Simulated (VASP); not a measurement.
OSZICAR of a VASP run on Pt (fcc):

File OSZICAR:
```
       N       E                     dE             d eps       ncg     rms          rms(c)
DAV:   1     0.252652884443E+02    0.25265E+02   -0.41932E+03 10563   0.726E+02
DAV:   2    -0.638620333765E+01   -0.31651E+02   -0.30110E+02  9656   0.159E+02
DAV:   3    -0.665990688052E+01   -0.27370E+00   -0.26938E+00 10871   0.146E+01
DAV:   4    -0.666077841622E+01   -0.87154E-03   -0.87149E-03 10311   0.869E-01
DAV:   5    -0.666078407201E+01   -0.56558E-05   -0.56548E-05 10582   0.640E-02    0.142E+01
DAV:   6    -0.632121037610E+01    0.33957E+00   -0.82683E-01  9405   0.841E+00    0.752E+00
DAV:   7    -0.627788686219E+01    0.43324E-01   -0.16860E-01  9989   0.369E+00    0.260E+00
DAV:   8    -0.627413069273E+01    0.37562E-02   -0.65443E-03  9914   0.801E-01    0.511E-01
DAV:   9    -0.627398809909E+01    0.14259E-03   -0.81256E-05  9696   0.957E-02    0.137E-02
DAV:  10    -0.627399349404E+01   -0.53950E-05   -0.23420E-06 11289   0.130E-02    0.138E-03
DAV:  11    -0.627399361284E+01   -0.11879E-06   -0.33787E-08  4982   0.191E-03
   1 F= -.62739936E+01 E0= -.62731045E+01  d E =-.177819E-02
```

**Question.** Which electronic solver shows in the log?

**Answer.** It is blocked Davidson (ALGO = Normal, or the opening steps of other solvers). The INCAR had ALGO = Normal.

**Question.** Can the final energy be trusted as converged?

**Answer.** The run converged. It stopped with EDIFF = 1E-6, NELM = 100 (PBE GGA, plane waves, VASP's PBE PAW potentials (set 64)). The cell is charged (+0.02 e, set by NELECT), with a uniform compensating background, so its energy can't be compared directly with that of the neutral cell.

The crystal is fcc Pt with its one-atom cell strained to a face-centred orthorhombic lattice. The cell was not relaxed at this level. The run is one of a series of settings (ISMEAR = 0, NELECT = 9.98, SIGMA = 0.05 against the base run), some of them coarse on purpose.
